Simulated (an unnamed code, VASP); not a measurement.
## Hg2H3Br: VASP beside the unnamed code

```
Hg H Br
1.0
     5.86417    0.00000    0.00000
    -2.93209    5.07852    0.00000
     0.00000    0.00000    3.53971
Hg H Br
2 3 1
Cartesian
  0.0000 3.3857 0.0000
  2.9321 1.6928 0.0000
  2.9321 0.0000 1.7699
  1.4660 2.5393 1.7699
  -1.4660 2.5393 1.7699
  0.0000 0.0000 0.0000
```

Change from the starting cell: species swapped into the YCo3B2 type (P6/mmm, No. 191).

Alike in both runs: task relaxation of cell and atoms; functional PBE; k mesh 3 × 3 × 6; occupations gaussian, width 0.1 eV; no spin polarisation.

```csv
,VASP,unnamed code
version,VASP 6.6.1,unnamed code
potentials or method,"VASP PAW PBE potentials, release 64 (Hg, H, Br)","scalar-relativistic, plane waves, PAW"
plane-wave cutoff (eV),600,420
valence electrons in the cell,34,50
```

```csv
,VASP,unnamed code,unnamed code less VASP
"gap on the k mesh at the Fermi level, each at its own relaxed structure (eV)",none,none,-
relaxed volume (Å³/atom),14.78,14.73,-0.047
relaxed cell length with the largest relative difference (Å),2.927,2.919,-0.0076
energy change over the relaxation (meV/atom),-146,-149,-3.7
```

A gap of «none» marks a metal or a gap that the smearing closes. The two sets of potentials don't hold the same shells in valence.

Caveats: the k mesh is coarse (spacing up to 0.41 Å⁻¹), so the values aren't converged; the volume moved by over 15 %. Spin-orbit coupling is left out, which matters for the levels of Hg.

Run times:

- unnamed code: 13 s of wall time on 1 thread of an Intel Xeon 6975P-C (Granite Rapids), started by `dft run input.yaml --threads 1 --pin off --max-ram 2048MiB --backend cpu --events-out ev --progress --plain --runs-dir out`.

Each time is that of a single run on a shared host, so it is rough. The unnamed code's time covers its whole relaxation, of 10 steps. The unnamed code was a development build.
